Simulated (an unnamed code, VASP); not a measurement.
# TaGe2N4 (TaGe2N4 bilayer, AB) in two plane-wave programs

Wanted: the spread between two codes on one cell, functional and k mesh. Of the first pair: The structure shown is the start of the unnamed-code relaxation below; VASP solves that cell, so the two are compared at the walk's first step.

Program: the unnamed code. Level of theory: plane waves, with VASP 6.6.1 beside it; PBE with D3(BJ). Results are calculated unless marked as measured.

### Step 1. Set-up

The cell holds 14 atoms: 8 N, 4 Ge and 2 Ta. Its edges and angles: a = 3.020 Å, b = 3.020 Å, c = 67.808 Å, α = 90.0°, β = 90.0°, γ = 120.0°. Vacuum lies along c.

As a file:

```
N Ge Ta
1.0
     3.02000    0.00000    0.00000
    -1.51000    2.61540    0.00000
     0.00000    0.00000   67.80763
N Ge Ta
8 4 2
Direct
  0.00000 0.00000 0.36427
  0.33333 0.66667 0.40007
  0.33333 0.66667 0.44060
  0.00000 0.00000 0.47640
  0.33333 0.66667 0.52360
  0.66667 0.33333 0.55940
  0.66667 0.33333 0.59993
  0.33333 0.66667 0.63573
  0.33333 0.66667 0.37293
  0.33333 0.66667 0.46774
  0.66667 0.33333 0.53226
  0.66667 0.33333 0.62707
  0.00000 0.00000 0.42033
  0.33333 0.66667 0.57967
```

### Step 2. The unnamed code: relaxation, PBE with D3(BJ)

The unnamed code runs on its default PAW (the set named soft_2) files.

The two programs are compared at the cell with which this relaxation starts, whose forces are those of its first step.

input.yaml reads:

```yaml
crystal:
  lattice:
    - [3.02, 0.0, 0.0]
    - [-1.51, 2.6153967194, 0.0]
    - [0.0, 0.0, 67.8076251284]
  atoms:
    - { symbol: "N", position: [0.0, 0.0, 0.3642658175] }
    - { symbol: Ge, position: [0.3333333333, 0.6666666667, 0.37293393] }
    - { symbol: "N", position: [0.3333333333, 0.6666666667, 0.4000695213] }
    - { symbol: Ta, position: [0.0, 0.0, 0.4203348256], spin: 1.0 }
    - { symbol: "N", position: [0.3333333333, 0.6666666667, 0.4406001299] }
    - { symbol: Ge, position: [0.3333333333, 0.6666666667, 0.4677357212] }
    - { symbol: "N", position: [0.0, 0.0, 0.4764038337] }
    - { symbol: "N", position: [0.3333333333, 0.6666666667, 0.5235961663] }
    - { symbol: Ge, position: [0.6666666667, 0.3333333333, 0.5322642788] }
    - { symbol: "N", position: [0.6666666667, 0.3333333333, 0.5593998701] }
    - { symbol: Ta, position: [0.3333333333, 0.6666666667, 0.5796651744], spin: -1.0 }
    - { symbol: "N", position: [0.6666666667, 0.3333333333, 0.5999304787] }
    - { symbol: Ge, position: [0.6666666667, 0.3333333333, 0.62706607] }
    - { symbol: "N", position: [0.3333333333, 0.6666666667, 0.6357341825] }
  periodic: [true, true, false]
magnetization:
  spin_polarized: true
kpoints:
  mp_grid: { grid: [12, 12, 1] }
hamiltonian:
  xc: pbe
  dispersion: d3bj
scf:
  occupations: { method: fermi_dirac, width: 0.05 }
  convergence: { dr2_threshold: 1.0e-09 }
relax:
  f_tol: 0.004
  max_steps: 90
  cell: {}
output:
  write_potential: true
  write_density: true
  volumetric_format: npy
```

The run is started by

```
dft run input.yaml --threads 4 --pin off --max-ram 12288MiB --backend cpu --events-out ev --progress --plain --runs-dir out
```

Numbers of over 12 decimals in the logs are rounded to 6 here.

Log:

```text
Warning: relax.cell: scf.convergence.dr2_threshold = 1e-9 eV is looser than the 1.73483501471e-10 eV advised for a relaxation that steers and ends on the stress (1e-10 eV for each atom of the cell: 14, times the square of relax.cell.stress_2d_tol = 0.05 N/m over 28.4 Å (the atoms' height at the walk's start and 5 Å past either face), 1.760e-2 GPa, over a crystal's default 0.05). What an SCF threshold leaves in a stress goes as its square root, and in the free energy as the threshold itself, and one threshold admits the most on a small cell: [figures from the program's tests cut] Set scf.convergence.dr2_threshold to 1.73483501471e-10 eV or tighter. [rest of the remark cut]
Engine: dft, aarch64-unknown-linux-gnu
Pseudopotentials: kind: paw
Pseudopotential: N, paw, valence charge 5, recommended cutoff 420 eV (normal), N.paw
Pseudopotential: Ge, paw, valence charge 14, recommended cutoff 420 eV (normal), Ge.paw
Pseudopotential: Ta, paw, valence charge 13, recommended cutoff 420 eV (normal), Ta.paw
Functional definition: PBE
  parameter kappa = 0.804
  parameter beta = 0.066725
  exchange = pbe_x(kappa = kappa, mu = beta*pi^2/3)
  correlation = pbe_c(beta = beta)
Crystal: 14 atoms, lattice volume = 535.578 Å³
Basis set: ecut = 420 eV, 10307 PW (Γ), exchange–correlation on 48×48×960 points (8 copies of the dense FFT grid, shifted against one another)
Bands: 76, of which v1, the nominal top of the filled ones, is band 61 counted from 1 (60 counted from 0)
Symmetry: 6 space group operations
Space group: P3m1 (ITA 156), of the structure as read, at distance tolerance 8.1e-5 Å
Magnetic group: BNS 156.49 (UNI 1279), of the structure as read, at distance tolerance 8.1e-5 Å
k-points: 19 of 144 (time reversal used)
Non-local potential: N, projectors of the file, l = 0: 2, l = 1: 2, l = 2: 1
Non-local potential: Ge, projectors of the file, l = 0: 2, l = 1: 2, l = 2: 3, l = 3: 1
Non-local potential: Ta, projectors of the file, l = 0: 3, l = 1: 2, l = 2: 2, l = 3: 1
PAW form: soft (Blöchl's): semilocal exchange-correlation on the pseudo side does not see the compensation charge
PAW one-centre angular grid: N, 110 points (default); XC on 64 Gauss nodes
PAW one-centre angular grid: Ge, 590 points (default); XC on 64 Gauss nodes
PAW one-centre angular grid: Ta, 590 points (default); XC on 64 Gauss nodes
Initial density: superposition of atomic densities (neutral atoms: chi_scale 0, normalization atom)
Starting moments: Σ|m| = 2 μB on 2 of 14 sites
Starting magnetic order: compensated ferrimagnet; no operation exchanges its spin sublattices
Initial wavefunctions: pseudopotential atomic-orbital guess
Functional: x = pbe(κ = 0.804, μ = 0.219515), c = pbe(β = 0.066725)
SCF iter   1: F=—  HF=-40137.700797 eV  |F-HF|=—  |Δ(HF+E_count)|=         —  Δρ=4.63e-2 (↑4.63e-2 ↓4.63e-2)  dr2=5.31e1  dr2_m=8.01e-2  M=-0.000 μB ∫|m|=1.662 μB  β_m=0.30  ethr=3.10e-3  ⟨swp⟩=10.3  Hψ=16256  notcnv=0  defer=213
Mixer restart at iter 1: flushing history
preconditioner: auto → LDOS  [metal: Δε(μ)=0.081 eV  Ē_g=17.987 eV  σ=0.050 eV  W_gap=0.38  n_scr=46 (ndim 8)  ℏωp=16.5 eV  f_vac=0.679  D(μ)=3.11/eV (n_scr^D=22)]
spin=Collinear: LDOS preconditioning applied to the charge; magnetization (m = ρ↑ − ρ↓) channel mixes plain (no charge-response kernel on spin).
SCF iter   2: F=—  HF=-40125.307465 eV  |F-HF|=—  |Δ(HF+E_count)|=    1.24e1  Δρ=1.95e-2 (↑1.95e-2 ↓1.95e-2)  dr2=9.36e0  dr2_m=3.88e-2  M=0.001 μB ∫|m|=1.576 μB  β_m=0.39  ethr=3.10e-3  ⟨swp⟩=4.7  Hψ=7602  notcnv=0  defer=340
SCF iter   3: F=—  HF=-40123.315291 eV  |F-HF|=—  |Δ(HF+E_count)|=    1.99e0  Δρ=7.44e-3 (↑7.39e-3 ↓7.44e-3)  dr2=7.69e-1  dr2_m=1.07e-2  M=0.000 μB ∫|m|=1.456 μB  β_m=0.54  ethr=3.10e-3  ⟨swp⟩=3.6  Hψ=5790  notcnv=0  defer=341
SCF iter   4: F=—  HF=-40123.311712 eV  |F-HF|=—  |Δ(HF+E_count)|=   3.58e-3  Δρ=1.99e-3 (↑1.99e-3 ↓1.96e-3)  dr2=6.68e-2  dr2_m=2.09e-3  M=0.002 μB ∫|m|=1.338 μB  β_m=0.65  ethr=6.31e-4  ⟨swp⟩=3.0  Hψ=5664  notcnv=0  defer=341
SCF iter   5: F=—  HF=-40123.322078 eV  |F-HF|=—  |Δ(HF+E_count)|=         —  Δρ=8.53e-4 (↑8.49e-4 ↓8.53e-4)  dr2=3.79e-3  dr2_m=2.40e-3  M=0.003 μB ∫|m|=1.178 μB  β_m=0.65  ethr=5.48e-5  ⟨swp⟩=4.1  Hψ=7003  notcnv=0  defer=334
[...]
SCF converged after 6 iterations
an eigenvalue changed by more than its tolerance at an iteration that met the thresholds in force, so the SCF went on 1 time: the last check found none over its tolerance
Magnetization: 0.0198 μB (61.0099 up, 60.9901 down)
Absolute magnetization: 1.3991 μB (∫|ρ↑−ρ↓|, with the PAW one-centre terms)
Spin contamination: 0.5827 ħ² per cell (⟨S²⟩ above its minimum at these occupations)
Per-site moments (μB) at R_I (Å): [(0.00634531, 0.770916), (0.00277477, 0.770916), (0.00719428, 0.773602), (0.244931, 0.884859), (0.0074636, 0.773780), (0.00275756, 0.769363), (0.00635178, 0.769363), (-0.00550365, 0.770643), (-0.00267673, 0.770643), (-0.00685748, 0.772359), (-0.238208, 0.885127), (-0.00741483, 0.773652), (-0.00270888, 0.770941), (-0.0062272, 0.770941)]
Free energy (F): -40124.415343 eV
Harris-Foulkes:  -40124.415343 eV  (|F-HF|=6.91e-10)
Internal energy: -40124.381874 eV  (E = F + TS)
E sigma→0 (E₀):  -40124.398608 eV
Entropy (-TS):   -0.033469 eV (-2.391 meV/atom)
Fermi energy:    -5.427004 eV
--- Per-component energies (eV) ---
  E_band       = -2864.800285
  E_kinetic    = 2228.236773
  E_local      = -1729313.648436  (includes V_loc(G=0)·N_el)
  E_nonlocal   = 2087.125916
  E_hartree    = 862535.355672
  E_xc         = -1219.667514
  E_vxc        = -1278.188851  (∫ρ·V_xc dr)
  E_paw        = -25908.192460  (= ΣΔE_a)
  E_vpaw       = -1659.039446  (= ΣTr[D̂ρ^β])
  E_aug_tail   = 0.002215  (compensation charges beyond the density's cutoff)
  E_ewald      = 849470.023715
  E_disp       = -3.617755  (pairwise vdW)
  E_smearing   = -0.033469  (= −TS)
  E_closure    = 0.000000  (closes the sum)
  Σ components = -40124.415343   (vs F -40124.415343, Δ=0.00e0)
--- Forces (eV/Å), atoms counted from 1 ---
  atom   1  N      0.00000000    -0.00000000     0.00014885
  atom   2  Ge     0.00000000     0.00000000    -0.00151359
  atom   3  N      0.00000000    -0.00000000     0.00225111
  atom   4  Ta     0.00000000    -0.00000000     0.00118363
  atom   5  N      0.00000000    -0.00000000    -0.00332586
  atom   6  Ge     0.00000000     0.00000000     0.00217812
  atom   7  N      0.00000000    -0.00000000    -0.00042208
  atom   8  N      0.00000000    -0.00000000     0.00023172
  atom   9  Ge     0.00000000     0.00000000    -0.00207942
  atom  10  N      0.00000000    -0.00000000     0.00321263
  atom  11  Ta     0.00000000    -0.00000000    -0.00081493
  atom  12  N      0.00000000    -0.00000000    -0.00210891
  atom  13  Ge    -0.00000000     0.00000000     0.00127593
  atom  14  N      0.00000000    -0.00000000    -0.00021739
  max |Σ_I F_I| component: 1.88e-7 eV/Å
--- 2D stress c σ (N/m, compression-positive) ---
       -0.006137      -0.000000       0.000000
       -0.000000      -0.006137       0.000000
        0.000000       0.000000      -0.000000
  P = ½ c Tr σ = -0.0061 N/m
--- Band table (eV; the first three rows and the last of 38) ---
  k-point 0 ↑: bands = [... 57 lower, -7.7332, -7.5542, -6.9897, -5.2926, -4.9408, -3.7819, -3.6963, -3.1469, ... 11 higher]
  k-point 1 ↑: bands = [... 57 lower, -7.8500, -7.3191, -6.9378, -5.0284, -4.6480, -3.4452, -3.3853, -3.2808, ... 11 higher]
  k-point 2 ↑: bands = [... 57 lower, -8.0899, -7.3170, -7.0384, -5.1823, -4.6290, -3.3177, -3.1306, -2.8821, ... 11 higher]
  k-point 18 ↓: bands = [... 57 lower, -7.8023, -7.1976, -7.1548, -5.3485, -4.7448, -3.1012, -2.5126, -1.2924, ... 11 higher]
  the weakly bound empty levels are not read free of the cell's end (no_gap_told)
--- Relaxed structure (9 steps of the walk, 9 accepted, 2 SCFs on fresh bases) ---
  F+E_penalty+E_count = -40124.41534276 eV   max|allowed force component| = 3.326e-3 eV/Å   (the final SCF, on the basis selected at the relaxed cell)
  cell:  # Å, volume = 549.0548 Å³
    - [3.057759, 0, 0]
    - [-1.528879, 2.648097, 0]
    - [0, 0, 67.8076251284]
  atoms:
    - { symbol: N, position: [-1.956299656412463e-17, 2.5564789937947415e-17, 0.370248] }
    - { symbol: Ge, position: [0.333333, 0.666667, 0.379292] }
    - { symbol: N, position: [0.333333, 0.666667, 0.406950] }
    - { symbol: Ta, position: [-2.4157823045903282e-17, 2.4251982371724928e-17, 0.424948] }
    - { symbol: N, position: [0.333333, 0.666667, 0.442919] }
    - { symbol: Ge, position: [0.333333, 0.666667, 0.470583] }
    - { symbol: N, position: [-2.9398036438288633e-17, 2.2754778545329125e-17, 0.479457] }
    - { symbol: N, position: [0.333333, 0.666667, 0.520448] }
    - { symbol: Ge, position: [0.666667, 0.333333, 0.529463] }
    - { symbol: N, position: [0.666667, 0.333333, 0.557076] }
    - { symbol: Ta, position: [0.333333, 0.666667, 0.575072] }
    - { symbol: N, position: [0.666667, 0.333333, 0.593060] }
    - { symbol: Ge, position: [0.666667, 0.333333, 0.620719] }
    - { symbol: N, position: [0.333333, 0.666667, 0.629766] }
```

It took 14 min on 4 threads of Arm Neoverse V1, shared host; peak memory 2.1 GiB.

[end of part 1 of 3]

[Lines on the potential files, build, host, timing and source positions are cut from VASP's logs without a mark.]

[Logs are printed without paths, hosts, clocks, repeated set-up lines and the standing remarks that a program may print on its own settings, such as how far it seeks lower states.]

[Hosts, paths, dates, database ids (printed as entryN), source tags and the programs' standing remarks are cut or masked in the printed files.]

[VASP runs that did not converge can be left out without a line of their own.]
